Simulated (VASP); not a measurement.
# MnIn2O4 (I4/mmm) in VASP: single point with r2SCAN

Aim: the single point of MnIn2O4 with r2SCAN.

Everything below comes from runs of VASP 6.6.1. Logs are shortened: lines on timing, memory, paths and dates and some standing lists are left out, and cuts for length are marked.

**1. The cell of the first run**

The structure is tetragonal, space group I4/mmm (No. 139). Conventional cell: a = 4.025 Å, b = 4.025 Å, c = 12.288 Å, α = 90.00°, β = 90.00°, γ = 90.00°. Within 2.7 Å of Mn (site symmetry 4/mmm) lie 4 O at 2.01 Å. O (site symmetry mmm) has 2 Mn at 2.01 Å and 4 In at 2.71 Å and 4 O at 2.85 Å within 2.9 Å. O (site symmetry -4m2) has 4 In at 2.38 Å and 6 O at 2.85 to 3.07 Å within 3.1 Å. In (site symmetry 4mm) has 8 O at 2.38 to 2.71 Å within 3.1 Å.

**2. Single point, r2SCAN**

File POSCAR:

```
MnIn2O4
1.0
    0.0000000000      4.0252681100      0.0000000000
    4.0252681100      0.0000000000      0.0000000000
    2.0126340600      2.0126340600     -6.1442059600
Mn O In
1 4 2
Direct
    0.0000000000      0.0000000000      0.0000000000
    0.5000000000      0.0000000000      0.0000000000
    0.0000000000      0.5000000000      0.0000000000
    0.7500000000      0.2500000000      0.5000000000
    0.2500000000      0.7500000000      0.5000000000
    0.3529000000      0.3529000000      0.2942000000
    0.6471000000      0.6471000000      0.7058000000
```

File INCAR.step1:

```
ALGO     = Normal         # electronic algorithm
EDIFF    = 1E-4           # SCF threshold, eV
ENCUT    = 520            # plane-wave cutoff, eV
GGA      = PE             # functional
ISMEAR   = -1             # smearing method
LASPH    = True           # aspherical terms in the spheres
LCHARG   = False          # write CHGCAR
LREAL    = False          # projectors in reciprocal space
LWAVE    = True           # write WAVECAR
NBANDS   = 40             # bands
NELM     = 80             # most SCF steps
PREC     = Accurate       # precision mode
SIGMA    = 0.1            # smearing width, eV
```

File INCAR.step2:

```
ALGO     = Normal         # electronic algorithm
EDIFF    = 1E-6           # SCF threshold, eV
ENCUT    = 520            # plane-wave cutoff, eV
ISIF     = 2              # what is computed and relaxed
ISMEAR   = -1             # smearing method
ISTART   = 1            
LASPH    = True           # aspherical terms in the spheres
LCHARG   = False          # write CHGCAR
LMIXTAU  = True         
LREAL    = False          # projectors in reciprocal space
LWAVE    = False          # write WAVECAR
METAGGA  = R2SCAN         # meta-GGA
NBANDS   = 40             # bands
NELM     = 80             # most SCF steps
PREC     = Accurate       # precision mode
SIGMA    = 0.1            # smearing width, eV
```

File KPOINTS:

```
k-points
0
Gamma
  5 5 5
```

Potentials or basis: VASP PAW PBE potentials, release 64 (Mn_pv, O, In_d).

On the command line:

```console
$ cat potpaw_PBE.64/Mn_pv/POTCAR potpaw_PBE.64/O/POTCAR potpaw_PBE.64/In_d/POTCAR > POTCAR
$ cp INCAR.step1 INCAR
$ mpirun -np 1 vasp_std > vasp.out
$ cp INCAR.step2 INCAR
$ mpirun -np 1 vasp_std > vasp.out
```

OUTCAR:

```text
EDIFF = 1E-6
   ENCUT = 520
   ISIF = 2
   ISMEAR = -1
   ISTART = 1
   LASPH = True
   LREAL = False
   METAGGA = R2SCAN
   NELM = 80
   PREC = Accurate

 ion  position               nearest neighbor table
   1  0.000  0.000  0.000-   2 2.01   3 2.01   3 2.01   2 2.01   7 3.37   6 3.37   6 3.37   7 3.37
                             6 3.37   7 3.37   7 3.37   6 3.37
   2  0.500  0.000  0.000-   1 2.01   1 2.01   6 2.71   7 2.71   6 2.71   7 2.71
   3  0.000  0.500  0.000-   1 2.01   1 2.01   7 2.71   6 2.71   6 2.71   7 2.71
   4  0.750  0.250  0.500-   6 2.38   7 2.38   7 2.38   6 2.38
   5  0.250  0.750  0.500-   6 2.38   7 2.38   7 2.38   6 2.38
   6  0.353  0.353  0.294-   5 2.38   4 2.38   4 2.38   5 2.38   3 2.71   2 2.71   2 2.71   3 2.71
                             1 3.37   1 3.37   1 3.37   1 3.37   7 3.62   7 3.81   7 3.81   7 3.81
   7  0.647  0.647  0.706-   5 2.38   4 2.38   4 2.38   5 2.38   2 2.71   3 2.71   2 2.71   3 2.71
                             1 3.37   1 3.37   1 3.37   1 3.37   6 3.62   6 3.81   6 3.81   6 3.81

  LATTYP: Found a body centered tetragonal cell.
 ALAT       =     4.0252681100
 C/A-ratio  =     3.0528182432

  Lattice vectors:

 A1 = (  -2.0126340600,   2.0126340500,   6.1442059600)
 A2 = (   2.0126340500,  -2.0126340600,   6.1442059600)
 A3 = (   2.0126340600,   2.0126340600,  -6.1442059600)

Analysis of symmetry for initial positions (statically):
=====================================================================
 Subroutine PRICEL returns:
 Original cell was already a primitive cell.

 Routine SETGRP: Setting up the symmetry group for a
 body centered tetragonal supercell.

 Subroutine GETGRP returns: Found 16 space group operations
 (whereof 16 operations were pure point group operations)
 out of a pool of 16 trial point group operations.

The static configuration has the point symmetry D_4h.

Analysis of symmetry for dynamics (positions and initial velocities):
=====================================================================
 Subroutine PRICEL returns:
 Original cell was already a primitive cell.

 Routine SETGRP: Setting up the symmetry group for a
 body centered tetragonal supercell.

 Subroutine GETGRP returns: Found 16 space group operations
 (whereof 16 operations were pure point group operations)
 out of a pool of 16 trial point group operations.

The dynamic configuration has the point symmetry D_4h.

 Subroutine INISYM returns: Found 16 space group operations
 (whereof 16 operations are pure point group operations),
 and found     1 'primitive' translations

----------------------------------------------------------------------------------------

                                     Primitive cell

  volume of cell :      99.5532

  direct lattice vectors                    reciprocal lattice vectors
     0.000000000  4.025268110  0.000000000     0.000000000  0.248430657  0.081377481
     4.025268110  0.000000000  0.000000000     0.248430657  0.000000000  0.081377481
     2.012634060  2.012634060 -6.144205960     0.000000000  0.000000000 -0.162754961

  length of vectors
     4.025268110  4.025268110  6.771459119     0.261419367  0.261419367  0.162754961

  position of ions in fractional coordinates (direct lattice)
     0.000000000  0.000000000  0.000000000
     0.500000000  0.000000000  0.000000000
     0.000000000  0.500000000  0.000000000
     0.750000000  0.250000000  0.500000000
     0.250000000  0.750000000  0.500000000
     0.352900000  0.352900000  0.294200000
     0.647100000  0.647100000  0.705800000

  ion indices of the primitive-cell ions
   primitive index   ion index
                 1           1
                 2           2
                 3           3
                 4           4
                 5           5
                 6           6
                 7           7

----------------------------------------------------------------------------------------

 KPOINTS: k-points

Automatic generation of k-mesh.
 Grid dimensions read from file:
 generate k-points for:    5    5    5

 Generating k-lattice:

  Cartesian coordinates                     Fractional coordinates (reciprocal lattice)
     0.000000000  0.049686131  0.016275496     0.200000000  0.000000000 -0.000000000
     0.049686131  0.000000000  0.016275496     0.000000000  0.200000000 -0.000000000
     0.000000000  0.000000000 -0.032550992     0.000000000  0.000000000  0.200000000

  Length of vectors
     0.052283873  0.052283873  0.032550992

  Shift w.r.t. Gamma in fractional coordinates (k-lattice)
     0.000000000  0.000000000  0.000000000

 Subroutine IBZKPT returns following result:
 ===========================================

 Found     18 irreducible k-points:

 Following reciprocal coordinates:
            Coordinates               Weight
  0.000000  0.000000  0.000000      1.000000
  0.200000  0.000000 -0.000000      8.000000
  0.400000  0.000000 -0.000000      8.000000
  0.200000  0.200000 -0.000000      8.000000
  0.400000  0.200000 -0.000000     16.000000
 -0.400000  0.200000  0.000000     16.000000
[... 10 lines left out ...]
  0.000000  0.000000  0.400000      2.000000
 -0.200000  0.000000  0.400000      4.000000
   k-points           NKPTS =     18   k-points in BZ     NKDIM =     18   number of bands    NBANDS=     40
   number of dos      NEDOS =    301   number of ions     NIONS =      7
   total plane-waves  NPLWV =  45000
   dimension x,y,z NGX =    30 NGY =   30 NGZ =   50
   dimension x,y,z NGXF=    60 NGYF=   60 NGZF=  100
   ions per type =               1   4   2
   NGX,Y,Z   is equivalent  to a cutoff of  12.39, 12.39, 12.28 a.u.
   NGXF,Y,Z  is equivalent  to a cutoff of  24.78, 24.78, 24.55 a.u.
 SYSTEM =  unknown system
   PREC   = accura    normal or accurate (medium, high low for compatibility)
   ISTART =      1    job   : 0-new  1-cont  2-samecut
   ICHARG =      0    charge: 1-file 2-atom 10-const
   ISPIN  =      1    spin polarized calculation?
   LNONCOLLINEAR =      F non collinear calculations
   LSORBIT =      F    spin-orbit coupling
   LASPH  =      T    aspherical Exc in radial PAW
   ENCUT  =  520.0 eV  38.22 Ry    6.18 a.u.   7.48  7.48 12.59*2*pi/ulx,y,z
   NELM   =     80;   NELMIN=  2; NELMDL=  0     # of ELM steps
   EDIFF  = 0.1E-05   stopping-criterion for ELM
   LREAL  =      F    real-space projection
[... 7 lines left out ...]
   TEBEG  =    0.0;   TEEND  =   0.0 temperature during run
   PSTRESS=    0.0 pullay stress
   NELECT =      63.0000    total number of electrons
   NUPDOWN=      -1.0000    fix difference up-down
   EMIN   =  10.00;   EMAX   =-10.00  energy-range for DOS
   EFERMI =   0.00;   METHOD = LEGACY
   ISMEAR =    -1;   SIGMA  =   0.10  broadening in eV -4-tet -1-fermi 0-gaus
   EFERMI_NEDOS =   21; number of points for ismear=-14 and -15
   IALGO  =     38    algorithm
   IMIX   =      4    mixing-type and parameters
     AMIX     =   0.40;   BMIX     =  1.00
     AMIX_MAG =   1.60;   BMIX_MAG =  1.00
  volume/ion in A,a.u.               =      14.22        95.97
  Fermi-wavevector in a.u.,A,eV,Ry     =   1.405518  2.656045 26.878066  1.975482
  Thomas-Fermi vector in A             =   2.527971
   LORBIT       =      0    0 simple, 1 ext, 2 COOP (PROOUT), +10 PAW based schemes
   METAGGA = R2SCAN    functional components
   LHFCALC =     F    Hartree Fock is set to
   AEXX    =    0.0000 exact exchange contribution
   IVDW    =     0    specifies the selected vdW correction
   LEPSILON=     F    determine dielectric tensor
   LRPA    =     F    only Hartree local field effects (RPA)
 non-spin polarized calculation
  energy-cutoff  :      520.00
  volume of cell :       99.55
 maximum number of plane-waves:      2751
 NGX is ok and might be reduce to    30
   NGX = 15   NGY = 15   NGZ = 25

 number of electron      63.0000001 magnetization

 Free energy of the ion-electron system (eV)
  ---------------------------------------------------
  ext. energy  EPLUGINS =         0.00000000
  ---------------------------------------------------
  free energy    TOTEN  =       -90.38170788 eV

  energy without entropy =      -90.15802438  energy(sigma->0) =      -90.26986613

 E-fermi :   5.3061     XC(G=0): -11.2982

 val. band max:        5.2952871362   @ k =  -0.4000   0.4000   0.0000
 cond. band min:       5.3081177361   @ k =   0.4000   0.0000   0.2000
 fundamental gap:      0.0128305999
 Fermi energy:         5.3061213067

 k-point     1 :       0.0000    0.0000    0.0000
  band No.  band energies     occupation
      1     -44.6738      2.00000
      2     -44.6738      2.00000
      3     -44.2406      2.00000
      4     -14.8750      2.00000
      5     -13.9712      2.00000
      6     -13.2211      2.00000
[... 32 lines left out ...]
     39      11.7447      0.00000
     40      12.6881      0.00000

 k-point     2 :       0.2000    0.0000   -0.0000
  band No.  band energies     occupation
      1     -44.6752      2.00000
      2     -44.6737      2.00000
      3     -44.2406      2.00000
      4     -14.7522      2.00000
      5     -14.0141      2.00000
      6     -13.1499      2.00000
[... 32 lines left out ...]
     39      11.6248      0.00000
     40      12.8611      0.00000

 k-point     3 :       0.4000    0.0000   -0.0000
  band No.  band energies     occupation
      1     -44.6775      2.00000
      2     -44.6736      2.00000
      3     -44.2405      2.00000
      4     -14.4877      2.00000
      5     -14.1476      2.00000
      6     -12.9560      2.00000
[... 32 lines left out ...]
     39      12.6501      0.00000
     40      13.1803      0.00000

 k-point     4 :       0.2000    0.2000   -0.0000
  band No.  band energies     occupation
      1     -44.6752      2.00000
      2     -44.6751      2.00000
      3     -44.2405      2.00000
      4     -14.6361      2.00000
      5     -14.0413      2.00000
      6     -13.0958      2.00000
[... 32 lines left out ...]
     39      12.1459      0.00000
     40      12.5574      0.00000
[... 514 lines left out ...]
     39      12.4941      0.00000
     40      12.7171      0.00000

 k-point    17 :       0.0000    0.0000    0.4000
  band No.  band energies     occupation
      1     -44.6738      2.00000
      2     -44.6738      2.00000
      3     -44.2406      2.00000
      4     -14.8529      2.00000
      5     -13.9879      2.00000
      6     -13.2587      2.00000
[... 32 lines left out ...]
     39      12.1363      0.00000
     40      12.1363      0.00000

 k-point    18 :      -0.2000    0.0000    0.4000
  band No.  band energies     occupation
      1     -44.6752      2.00000
      2     -44.6737      2.00000
      3     -44.2406      2.00000
      4     -14.7345      2.00000
      5     -14.0261      2.00000
      6     -13.1802      2.00000
[... 32 lines left out ...]
     39      12.3253      0.00000
     40      12.3946      0.00000

------------------------ aborting loop because EDIFF is reached ----------------------------------------

  FORCE on cell =-STRESS in cart. coord.  units (eV):
  Direction    XX          YY          ZZ          XY          YZ          ZX
  --------------------------------------------------------------------------------------
  -------------------------------------------------------------------------------------
  Total      -17.4325054    -17.4325054    -11.4642625     -0.0000000      0.0000000      0.0000000
  in kB     -280.5530534   -280.5530534   -184.5020992     -0.0000000      0.0000002      0.0000002
  external PRESSURE =    -248.5360687 kB  Pullay stress =       0.0000000 kB

 VOLUME and BASIS-vectors are now :
 -----------------------------------------------------------------------------
  energy-cutoff  :      520.00
  volume of cell :       99.55
      direct lattice vectors                 reciprocal lattice vectors
     0.000000000  4.025268110  0.000000000     0.000000000  0.248430657  0.081377481
     4.025268110  0.000000000  0.000000000     0.248430657  0.000000000  0.081377481
     2.012634060  2.012634060 -6.144205960     0.000000000  0.000000000 -0.162754961

 POSITION                                       TOTAL-FORCE (eV/Angst)
 -----------------------------------------------------------------------------------
      0.00000      0.00000      0.00000         0.000000      0.000000      0.000000
      0.00000      2.01263      0.00000         0.000000      0.000000      0.000000
      2.01263      0.00000      0.00000         0.000000      0.000000      0.000000
      2.01263      4.02527     -3.07210         0.000000      0.000000     -0.000000
      4.02527      2.01263     -3.07210        -0.000000     -0.000000      0.000000
      2.01263      2.01263     -1.80763         0.000000      0.000000     -2.727421
      4.02527      4.02527     -4.33658        -0.000000     -0.000000      2.727421
 -----------------------------------------------------------------------------------
    total drift:                               -0.000000     -0.000000      0.000000

  FREE ENERGIE OF THE ION-ELECTRON SYSTEM (eV)
  ---------------------------------------------------
  free  energy   TOTEN  =       -90.3817078810 eV

  energy  without entropy=      -90.1580243756  energy(sigma->0) =      -90.26986613
```

Run time: 3.8 min. Hardware: 1 thread of Intel Xeon Platinum 8488C (Sapphire Rapids), shared host; peak memory 0.25 GiB.

What came out:

| Property | Result |
| --- | --- |
| Free energy | -90.3817 eV |
| Pressure | -24.9 GPa |
| Largest force | 2.727 eV/Å |
| Band gap on the k mesh | zero (an odd number of electrons rules out a gap without spin polarisation) |

Forces on the atoms (eV/Å):
```
Mn   0.000  0.000  0.000
O    0.000  0.000  0.000
O    0.000  0.000  0.000
O    0.000  0.000  0.000
O    0.000  0.000  0.000
In   0.000  0.000 -2.727
In   0.000  0.000  2.727
```

Caveat: the cell stands under tension; the PAW data sets were made with another functional, which shifts forces and pressure a little; spin-orbit coupling is left out, which moves the levels of the heavy elements; an odd number of electrons without spin polarisation forces a metal; a magnetic or distorted state may lie lower; the run has no spin polarisation; semilocal functionals often make such compounds metallic where correlation or magnetic order opens a gap, which also shifts bond lengths. Spin polarisation is off, so any magnetic state and its effect on volume and gap are missing.
